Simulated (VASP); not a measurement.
Level of theory: r2SCAN meta-GGA, VASP's PBE PAW potentials (set 64) (plane waves; VASP). Each cell was relaxed at this level, without spin-orbit coupling.

Q: Which of these comes out without a gap?
A. AlN, P6_3mc (186)
B. MgO, Fm-3m (225)
C. In, I4/mmm (139)
D. ZnF2, P4_2/mnm (136)

A: C, In, I4/mmm (139). The others have gaps of 5.73 eV (MgO, Fm-3m (225)), 4.93 eV (AlN, P6_3mc (186)), 4.21 eV (ZnF2, P4_2/mnm (136)).
